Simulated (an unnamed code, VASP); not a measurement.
# SnIBr (1T-SnBrI 4 layers, AA) in two plane-wave programs, part 2 of 2

Aim: how closely do two programs agree when they are given the same cell, functional and k mesh? Of the first pair: The structure shown is the start of the unnamed-code relaxation below; VASP solves that cell, so the two are compared at the walk's first step.

VASP 6.6.1 and the unnamed code.

So far: The structure; the unnamed code: relaxation, PBE with D3(BJ).

### Step 3. VASP: single point, PBE with D3(BJ), start cell, pair 1

Level of this step: PBE with D3(BJ); plane waves and PAW (I, Sn_d, Br) (VASP).

The same cell, functional, mesh and smearing now go to VASP, with its own data sets.

Lines of VASP's logs that name or quote its potential files are left out.

Input file INCAR:

```
SYSTEM = SnIBr
PREC = Accurate
ENCUT = 400
EDIFF = 1E-06
NELM = 120
ISMEAR = -1
SIGMA = 0.05
LREAL = .FALSE.
ALGO = Normal
GGA = PE
IVDW = 12
NBANDS = 69
LORBIT = 11
LWAVE = .FALSE.
LCHARG = .FALSE.
ISIF = 2
LDIPOL = .TRUE.
IDIPOL = 3
DIPOL = 0.5 0.5 0.501
LVHAR = .TRUE.
LASPH = .TRUE.
GGA_COMPAT = .FALSE.
EFERMI = MIDGAP
NELMDL = -8
KPAR = 2
```

Input file POSCAR:

```
SnIBr
1.0
    4.0621770000      0.0000000000      0.0000000000
   -2.0310880000      3.5179480000      0.0000000000
    0.0000000000      0.0000000000     69.4494770000
I Sn Br
4 4 4
Direct
    0.6666664552      0.3333332386      0.3614138088
    0.6666664552      0.3333332386      0.4424060530
    0.6666664552      0.3333332386      0.5233982972
    0.6666664552      0.3333332386      0.6043905413
    0.0000000000      0.0000000000      0.3815476681
    0.0000000000      0.0000000000      0.4625399123
    0.0000000000      0.0000000000      0.5435321565
    0.0000000000      0.0000000000      0.6245244151
    0.3333332987      0.6666667614      0.3956094443
    0.3333332987      0.6666667614      0.4766016884
    0.3333332987      0.6666667614      0.5575939326
    0.3333332987      0.6666667614      0.6385861912
```

Input file KPOINTS:

```
Automatic mesh
0
Gamma
12 12 1
0 0 0
```

PAW data sets: I, Sn_d and Br (PBE family, release 64).

On the command line:

```bash
mpirun -np 2 vasp_std
```

Numbers of over 12 decimals in the logs are rounded to 6 here.

Output:

```text
[banner, memory and clock lines left out]
running    2 mpi-ranks, on    1 nodes
 distrk:  each k-point on    1 cores,    2 groups
 distr:  one band on    1 cores,    1 groups

 POSCAR found type information on POSCAR I SnBr
 POSCAR found :  3 types and      12 ions
 LDA part: xc-table for (Slater+PW92), standard interpolation
|                                                                             |
|           W    W    AA    RRRRR   N    N  II  N    N   GGGG   !!!           |
|           W    W   A  A   R    R  NN   N  II  NN   N  G    G  !!!           |
|           W    W  A    A  R    R  N N  N  II  N N  N  G       !!!           |
|           W WW W  AAAAAA  RRRRR   N  N N  II  N  N N  G  GGG   !            |
|           WW  WW  A    A  R   R   N   NN  II  N   NN  G    G                |
|           W    W  A    A  R    R  N    N  II  N    N   GGGG   !!!           |
|                                                                             |
|     One of the lattice vectors is very long (>50 A), but AMIN is rather     |
|     large. This can spoil convergence since charge sloshing might occur     |
|     along the long lattice vector. If problems with convergence are         |
|     observed, try to decrease AMIN to a smaller value (e.g. 0.01).          |
|     Note: This warning only applies if the self-consistency cycle is        |
|     used.                                                                   |
|                                                                             |

 POSCAR, INCAR and KPOINTS ok, starting setup
 FFT: planning ... GRIDC
 FFT: planning ... GRID_SOFT
 FFT: planning ... GRID
 WAVECAR not read
 entering main loop
       N       E                     dE             d eps       ncg     rms          rms(c)
DAV:   1     0.978814388436E+03    0.97881E+03   -0.41399E+04  3126   0.113E+03
DAV:   2     0.121273415020E+03   -0.85754E+03   -0.83495E+03  3294   0.279E+02
DAV:   3    -0.133573648631E+02   -0.13463E+03   -0.13246E+03  3242   0.134E+02
DAV:   4    -0.205046286301E+02   -0.71473E+01   -0.70782E+01  3172   0.341E+01
DAV:   5    -0.207520944780E+02   -0.24747E+00   -0.24690E+00  3501   0.646E+00
DAV:   6    -0.207603951181E+02   -0.83006E-02   -0.82963E-02  3687   0.114E+00
DAV:   7    -0.207607128739E+02   -0.31776E-03   -0.31772E-03  3914   0.204E-01
DAV:   8    -0.207607215735E+02   -0.86997E-05   -0.86987E-05  3687   0.317E-02    0.246E+01
DAV:   9    -0.203704641255E+02    0.39026E+00   -0.46969E-01  3058   0.258E+00    0.146E+01
DAV:  10    -0.203314152798E+02    0.39049E-01   -0.58789E-01  3231   0.461E+00    0.173E+00
DAV:  11    -0.204442516358E+02   -0.11284E+00   -0.30066E+00  3312   0.413E+00    0.191E+00
DAV:  12    -0.203204145780E+02    0.12384E+00   -0.27247E+00  3648   0.307E+00    0.917E-01
DAV:  13    -0.203136225878E+02    0.67920E-02   -0.61743E-02  3115   0.971E-01    0.645E-01
DAV:  14    -0.203159228207E+02   -0.23002E-02   -0.16201E-02  3485   0.697E-01    0.426E-01
[...]
DAV:  29    -0.203152695724E+02   -0.12836E-04   -0.84686E-07  1761   0.394E-03    0.402E-03
DAV:  30    -0.203152732017E+02   -0.36293E-05   -0.42267E-07  1981   0.468E-03    0.352E-03
DAV:  31    -0.203152814560E+02   -0.82544E-05   -0.63173E-07  1844   0.446E-03    0.457E-03
DAV:  32    -0.203152921378E+02   -0.10682E-04   -0.12349E-06  2066   0.291E-03    0.340E-03
DAV:  33    -0.203152935973E+02   -0.14595E-05   -0.13201E-07  1962   0.222E-03    0.231E-03
DAV:  34    -0.203152946967E+02   -0.10995E-05   -0.77234E-08  1843   0.176E-03    0.133E-03
DAV:  35    -0.203152969283E+02   -0.22316E-05   -0.90021E-08  1841   0.183E-03    0.909E-04
DAV:  36    -0.203152978562E+02   -0.92782E-06   -0.84121E-08  1875   0.992E-04
   1 F= -.24468341E+02 E0= -.24466591E+02  d E =-.349927E-02
```

OUTCAR, selected parts (step 3):

```text
ion  position               nearest neighbor table
   1  0.667  0.333  0.361-   5 2.73   5 2.73   5 2.73
   2  0.667  0.333  0.442-   6 2.73   6 2.73   6 2.73
   3  0.667  0.333  0.523-   7 2.73   7 2.73   7 2.73
   4  0.667  0.333  0.604-   8 2.73   8 2.73   8 2.73
   5  0.000  0.000  0.382-   9 2.54   9 2.54   9 2.54   1 2.73   1 2.73   1 2.73
   6  0.000  0.000  0.463-  10 2.54  10 2.54  10 2.54   2 2.73   2 2.73   2 2.73
   7  0.000  0.000  0.544-  11 2.54  11 2.54  11 2.54   3 2.73   3 2.73   3 2.73
   8  0.000  0.000  0.625-  12 2.54  12 2.54  12 2.54   4 2.73   4 2.73   4 2.73
   9  0.333  0.667  0.396-   5 2.54   5 2.54   5 2.54
  10  0.333  0.667  0.477-   6 2.54   6 2.54   6 2.54
  11  0.333  0.667  0.558-   7 2.54   7 2.54   7 2.54
  12  0.333  0.667  0.639-   8 2.54   8 2.54   8 2.54

  LATTYP: Found a hexagonal cell.
 ALAT       =     4.0621770000
 C/A-ratio  =    17.0966151893

 Subroutine GETGRP returns: Found  6 space group operations
 (whereof  6 operations were pure point group operations)

The static configuration has the point symmetry C_3v.

 Found     19 irreducible k-points:

   k-points           NKPTS =     19   k-points in BZ     NKDIM =     19   number of bands    NBANDS=     69

   dimension x,y,z NGX =    28 NGY =   28 NGZ =  480
   dimension x,y,z NGXF=    56 NGYF=   56 NGZF=  960

   ENCUT  =  400.0 eV  29.40 Ry    5.42 a.u.   6.62  6.62113.25*2*pi/ulx,y,z

   NELECT =     112.0000    total number of electrons

 k-points in reciprocal lattice and weights: Automatic mesh
   0.00000000  0.00000000  0.00000000       0.007
   0.08333333  0.00000000  0.00000000       0.042
   0.16666667 -0.00000000  0.00000000       0.042
   0.25000000  0.00000000  0.00000000       0.042
   0.33333333  0.00000000  0.00000000       0.042
   0.41666667  0.00000000  0.00000000       0.042
   0.50000000  0.00000000  0.00000000       0.021
   0.08333333  0.08333333  0.00000000       0.042
   0.16666667  0.08333333  0.00000000       0.083
[...]
0.33333333  0.25000000  0.00000000       0.083
   0.33333333  0.33333333  0.00000000       0.014

 dipolmoment           0.000000      0.000000     -0.048015 electrons x Angstroem

 average (electrostatic) potential at core
       1 -97.3511       2 -97.4830       3 -97.5466       4 -97.6495       5-107.7284
       6-107.8405       7-107.8980       8-108.0037       9 -67.4637      10 -67.5714
      11 -67.6344      12 -67.7646

 E-fermi :   0.1013

 k-point     1 :       0.0000    0.0000    0.0000
  band No.  band energies     occupation
    ...
     54      -2.0127      2.00000
     55      -1.8340      2.00000
     56      -1.6721      2.00000
     57       0.0378      1.56115
     58       0.1395      0.63564
     59       0.2159      0.18365
     60       0.3483      0.01420
     61       1.3968      0.00000
     62       1.3968      0.00000
     63       1.5288      0.00000
    ...

 k-point     2 :       0.0833    0.0000    0.0000
  band No.  band energies     occupation
    ...
     52      -3.2239      2.00000
     53      -1.8292      2.00000
     54      -1.6982      2.00000
     55      -1.5760      2.00000
     56      -1.4503      2.00000
     57       0.2733      0.06215
     58       0.3709      0.00906
     59       0.4400      0.00228
     60       0.5705      0.00017
     61       1.4316      0.00000
    ...

 k-point     3 :       0.1667   -0.0000    0.0000
  band No.  band energies     occupation
    ...
     52      -3.0439      2.00000
     53      -1.3491      2.00000
     54      -1.2429      2.00000
     55      -1.1738      2.00000
     56      -1.0522      2.00000
     57       0.5061      0.00061
     58       0.6389      0.00004
     59       0.7278      0.00001
     60       0.8425      0.00000
     61       1.9459      0.00000
    ...

 Edisp (eV)   -4.15304

  Total      72.56479    72.56477    47.67212     0.00001     0.00000     0.00000
  in kB     117.14379   117.14376    76.95871     0.00002     0.00000     0.00000
  external pressure =      103.75 kB  Pullay stress =        0.00 kB

  energy-cutoff  :      400.00
  volume of cell :      992.47
      direct lattice vectors                 reciprocal lattice vectors
     4.062177000  0.000000000  0.000000000     0.246173419  0.142128274  0.000000000
    -2.031088000  3.517948000  0.000000000     0.000000000  0.284256618  0.000000000
     0.000000000  0.000000000 69.449477000     0.000000000  0.000000000  0.014398957

 POSITION                                       TOTAL-FORCE (eV/Angst)
 -----------------------------------------------------------------------------------
      2.03109      1.17265     25.10000         0.000000      0.000000     -5.290755
      2.03109      1.17265     30.72487        -0.000000      0.000000     -5.257186
      2.03109      1.17265     36.34974         0.000000      0.000000     -5.262596
      2.03109      1.17265     41.97461         0.000000      0.000000     -5.284874
      0.00000      0.00000     26.49829        -0.000000      0.000000      0.577559
      0.00000      0.00000     32.12316        -0.000000      0.000000      0.557759
      0.00000      0.00000     37.74802        -0.000000     -0.000000      0.547578
      0.00000      0.00000     43.37289        -0.000000      0.000000      0.433489
      0.00000      2.34530     27.47487        -0.000000      0.000000      4.726002
      0.00000      2.34530     33.09974         0.000000     -0.000000      4.704556
      0.00000      2.34530     38.72461        -0.000000     -0.000000      4.708870
      0.00000      2.34530     44.34948         0.000000      0.000000      4.839598
 -----------------------------------------------------------------------------------
    total drift:                                0.001865     -0.000118     -0.000891

  FREE ENERGIE OF THE ION-ELECTRON SYSTEM (eV)
  ---------------------------------------------------
  free  energy   TOTEN  =       -24.4683407546 eV

  energy  without entropy=      -24.4648414883  energy(sigma->0) =      -24.46659112

 vacuum level on the upper side and lower side of the slab         3.356         3.964

 total charge
# of ion       s       p       d       tot
------------------------------------------
    1        1.516   2.869   0.064   4.450
    2        1.518   2.868   0.066   4.452
    3        1.518   2.868   0.066   4.452
    4        1.518   2.868   0.066   4.452
    5        1.469   0.938  10.151  12.558
    6        1.471   0.938  10.151  12.560
    7        1.471   0.938  10.151  12.561
    8        1.472   0.939  10.151  12.562
    9        1.635   3.330   0.073   5.037
   10        1.635   3.330   0.073   5.037
   11        1.635   3.330   0.073   5.038
   12        1.633   3.332   0.072   5.037
--------------------------------------------------
tot         18.490  28.549  41.157  88.196

[... 3 further parts left out ...]
```

### Step 4. Comparison

Known differences besides the potentials themselves: the unnamed code cuts the interaction across the vacuum, VASP repeats the sheet with a dipole correction (LDIPOL); the data sets hold 152 valence electrons in the unnamed code (on its default PAW (the set named soft_2) files) and 112 in VASP; the cutoff is 420 eV in the unnamed code and 400 eV in VASP. Total energies have different zeros and are not compared.

Forces on 7 of the 12 atoms, those with the largest forces and the largest differences (eV/Å; atoms numbered as in POSCAR):

```tsv
atom	unnamed code x, y, z	VASP x, y, z
I1	0.000, 0.000, -5.289	0.000, 0.000, -5.291
I2	0.000, 0.000, -5.255	0.000, 0.000, -5.257
I3	0.000, 0.000, -5.260	0.000, 0.000, -5.263
I4	0.000, 0.000, -5.283	0.000, 0.000, -5.285
Br9	0.000, 0.000, 4.723	0.000, 0.000, 4.726
Br11	0.000, 0.000, 4.705	0.000, 0.000, 4.709
Br12	0.000, 0.000, 4.835	0.000, 0.000, 4.840
```

The forces differ by 1.6 meV/Å r.m.s., which is 0.1 % of the r.m.s. force of 2.371 eV/Å (both taken over all components). Where the cell holds vacuum, a pressure given here is an average over it and none of the material.

### Step 5. The unnamed code: relaxation, PBE with D3(BJ)

This run makes the geometry at which the two programs are then compared.

The structure compared here is the end of the unnamed-code relaxation.

This is the run of step 2 again, met here at its other cell.

### Step 6. VASP: single point, PBE with D3(BJ), relaxed cell, pair 2

The same cell, functional, mesh and smearing now go to VASP, with its own data sets.

INCAR is that of step 3.

Input file POSCAR:

```
SnIBr
1.0
    4.3925068563      0.0000000000      0.0000000000
   -2.1962534281      3.8040225238      0.0000000000
    0.0000000000      0.0000000000     69.4494766118
I Sn Br
4 4 4
Direct
    0.6666666667      0.3333333333      0.3309508598
    0.6666666667      0.3333333333      0.4269225585
    0.6666666667      0.3333333333      0.5226442796
    0.6666666667      0.3333333333      0.6184905137
    0.0000000000      0.0000000000      0.3587776406
    0.0000000000      0.0000000000      0.4546569858
    0.0000000000      0.0000000000      0.5503754722
    0.0000000000      0.0000000000      0.6462838716
    0.3333333333      0.6666666667      0.3820020646
    0.3333333333      0.6666666667      0.4778517623
    0.3333333333      0.6666666667      0.5735728058
    0.3333333333      0.6666666667      0.6696153587
```

KPOINTS is that of step 3.

On the command line:

```bash
mpirun -np 2 vasp_std
```

Output:

```text
[banner, memory and clock lines left out]
running    2 mpi-ranks, on    1 nodes
[...]
LDA part: xc-table for (Slater+PW92), standard interpolation
 [... a notice as in an earlier step ...]

 POSCAR, INCAR and KPOINTS ok, starting setup
[...]
entering main loop
       N       E                     dE             d eps       ncg     rms          rms(c)
DAV:   1     0.887680184359E+03    0.88768E+03   -0.39848E+04  3134   0.108E+03
DAV:   2     0.981679623590E+02   -0.78951E+03   -0.76891E+03  3285   0.260E+02
DAV:   3    -0.304210645301E+02   -0.12859E+03   -0.12706E+03  3308   0.119E+02
DAV:   4    -0.364163914155E+02   -0.59953E+01   -0.59371E+01  2957   0.308E+01
[...]
DAV:  24    -0.357301499133E+02   -0.42629E-05   -0.22901E-07  1917   0.866E-04    0.314E-04
DAV:  25    -0.357301511594E+02   -0.12462E-05   -0.54149E-08  1673   0.472E-04    0.272E-04
DAV:  26    -0.357301516903E+02   -0.53085E-06   -0.78336E-09  1491   0.312E-04
   1 F= -.38736549E+02 E0= -.38736549E+02  d E =-.778439E-07
```

Hardware: 2 MPI ranks of AMD EPYC 9R45 (Zen 5), shared host.

OUTCAR, selected parts (step 6):

```text
 Edisp (eV)   -3.00640

  Total      -0.07765    -0.07765    -0.07890    -0.00000     0.00000    -0.00000
  in kB      -0.10721    -0.10721    -0.10894    -0.00000     0.00000    -0.00000
  external pressure =       -0.11 kB  Pullay stress =        0.00 kB

 POSITION                                       TOTAL-FORCE (eV/Angst)
 -----------------------------------------------------------------------------------
      2.19625      1.26801     22.98436        -0.000000     -0.000000     -0.002020
      2.19625      1.26801     29.64955        -0.000000     -0.000000     -0.002450
      2.19625      1.26801     36.29737         0.000000      0.000000     -0.002750
      2.19625      1.26801     42.95384         0.000000     -0.000000     -0.002268
      0.00000      0.00000     24.91692        -0.000000      0.000000     -0.000439
      0.00000      0.00000     31.57569        -0.000000      0.000000      0.000254
      0.00000      0.00000     38.22329         0.000000      0.000000      0.000732
      0.00000      0.00000     44.88408        -0.000000      0.000000     -0.000983
     -0.00000      2.53602     26.52984         0.000000      0.000000      0.002670
     -0.00000      2.53602     33.18655        -0.000000      0.000000      0.001826
     -0.00000      2.53602     39.83433        -0.000000      0.000000      0.002554
     -0.00000      2.53602     46.50444         0.000000     -0.000000      0.002875
 -----------------------------------------------------------------------------------
    total drift:                               -0.000000      0.000000     -0.000938

  FREE ENERGIE OF THE ION-ELECTRON SYSTEM (eV)
  ---------------------------------------------------
  free  energy   TOTEN  =       -38.7365490182 eV

  energy  without entropy=      -38.7365489404  energy(sigma->0) =      -38.73654898

[... 1 part as in an earlier step ...]

[... 2 further parts left out ...]
[key lines of the parts left out:]
E-fermi :  -1.7110
```

### Step 7. Side by side

What differs besides the data sets and the points named for the pairs above, as far as they apply: the data sets hold 152 valence electrons in the unnamed code (on its default PAW (the set named soft_2) files) and 112 in VASP. Total energies have different zeros and are not compared.

Both answers:

```tsv
quantity	unnamed code	VASP	difference
gap on the k mesh (eV)	1.441	1.444	-0.003
```

The largest component of a force difference here is 3 meV/Å. A gap on the mesh is an upper bound, since the band edges may lie between its points. Where the cell holds vacuum, a pressure given here is an average over it and none of the material.

### Step 8. Outcome

```
r.m.s. force difference (single point, PBE with D3(BJ), start cell, pair 1)           : 0.065 % of the r.m.s. force
difference in gap on the k mesh (single point, PBE with D3(BJ), relaxed cell, pair 2) : -0.0029 eV
```

The difference in gap on the k mesh is -0.0029 eV (single point, PBE with D3(BJ), relaxed cell, pair 2), within the 0.08 eV picked in this series as the mark of a large difference. The data sets hold unlike numbers of valence electrons (152 in the unnamed code and 112 in VASP), so part of the differences may come from the potentials. How closely two codes agree says nothing of how well the functional describes the real material.

[Lines on the potential files, build, host, timing and source positions are cut from VASP's logs without a mark.]

[Logs are printed without paths, hosts, clocks, repeated set-up lines and the standing remarks that a program may print on its own settings, such as how far it seeks lower states.]

[Hosts, paths, dates, database ids (printed as entryN), source tags and the programs' standing remarks are cut or masked in the printed files.]

[VASP runs that did not converge can be left out without a line of their own.]
